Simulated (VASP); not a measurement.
```
FePt
1.0
    2.68588     0.00000     0.00000
    0.00000     2.68588     0.00000
    0.00000     0.00000     3.71297
Fe Pt
1 1
Direct
  0.00000   0.00000   0.00000
  0.50000   0.50000   0.50000
```
Starting moments (μB, in the order of the record's atoms Fe Pt): 2.9 0.3.

These are PBEsol GGA, VASP's PBE PAW potentials (set 64) (plane waves; VASP 6.6.1) values and carry that method's errors. Settings: 480 eV cut-off, 16×16×12 Γ-centred mesh, first-order Methfessel-Paxton smearing of 0.10 eV, potentials Fe Pt.

Each row applies one change to this cell, which was relaxed at other settings and keeps the small stress of the first row; at a fixed cut-off the stress holds a Pulay part, so it need not integrate to ΔE exactly. Stress is in GPa, positive when the cell is compressed.

| change | ΔE (meV/atom) | σxx | σyy | σzz | largest shear component, with its sign (GPa) | largest force (eV/Å) | moment (μB) |
|---|---|---|---|---|---|---|---|
| none | 0.0 | 0.07 | 0.07 | 0.32 | 0.00 | 0.000 | 3.20 |
| biaxial strain of +0.5 % in the xy plane | 0.9 | -2.37 | -2.37 | -1.37 | 0.00 | 0.000 | 3.24 |
| biaxial strain of -0.5 % in the xy plane | 1.2 | 2.67 | 2.67 | 2.07 | 0.00 | 0.000 | 3.17 |
| biaxial strain of +1.0 % in the xy plane | … | … | … | … | … | … | … |
| biaxial strain of -1.0 % in the xy plane | 4.6 | 5.53 | 5.53 | 3.92 | 0.00 | 0.000 | 3.14 |
| biaxial strain of +1.5 % in the xy plane | 8.5 | -7.03 | -7.03 | -4.50 | 0.00 | 0.000 | 3.29 |
| biaxial strain of -1.5 % in the xy plane | 10.4 | 8.67 | 8.67 | 5.91 | 0.00 | 0.000 | 3.12 |
| biaxial strain of +2.0 % in the xy plane | 15.3 | -9.19 | -9.19 | -5.97 | 0.00 | 0.000 | 3.31 |
| biaxial strain of -2.0 % in the xy plane | 19.0 | 12.01 | 12.01 | 8.05 | 0.00 | 0.000 | 3.10 |
| biaxial strain of +2.5 % in the xy plane | 24.0 | -11.18 | -11.18 | -7.40 | 0.00 | 0.000 | 3.33 |
| biaxial strain of -2.5 % in the xy plane | … | … | … | … | … | … | … |
| biaxial strain of +3.0 % in the xy plane | 34.3 | -13.01 | -13.01 | -8.81 | 0.00 | 0.000 | 3.35 |
| biaxial strain of -3.0 % in the xy plane | 44.4 | 19.26 | 19.26 | 12.59 | 0.00 | 0.000 | 3.06 |

Problem. Some entries are withheld; supply them.

Solution. 
- biaxial strain of -2.5 % in the xy plane, ΔE (meV/atom): 30.3
- biaxial strain of -2.5 % in the xy plane, σxx: 15.53
- biaxial strain of -2.5 % in the xy plane, σyy: 15.53
- biaxial strain of -2.5 % in the xy plane, σzz: 10.29
- biaxial strain of -2.5 % in the xy plane, largest shear component, with its sign (GPa): 0.00
- biaxial strain of -2.5 % in the xy plane, largest force (eV/Å): 0.000
- biaxial strain of -2.5 % in the xy plane, moment (μB): 3.08
- biaxial strain of +1.0 % in the xy plane, ΔE (meV/atom): 3.7
- biaxial strain of +1.0 % in the xy plane, σxx: -4.74
- biaxial strain of +1.0 % in the xy plane, σyy: -4.74
- biaxial strain of +1.0 % in the xy plane, σzz: -2.97
- biaxial strain of +1.0 % in the xy plane, largest shear component, with its sign (GPa): 0.00
- biaxial strain of +1.0 % in the xy plane, largest force (eV/Å): 0.000
- biaxial strain of +1.0 % in the xy plane, moment (μB): 3.26

Failed runs are left out, and for metals the shear rows, which the mesh's noise covers.

The compound is FePt in the L1_0 structure. The spin order is the one that the start imposed; others were not tried in this run.
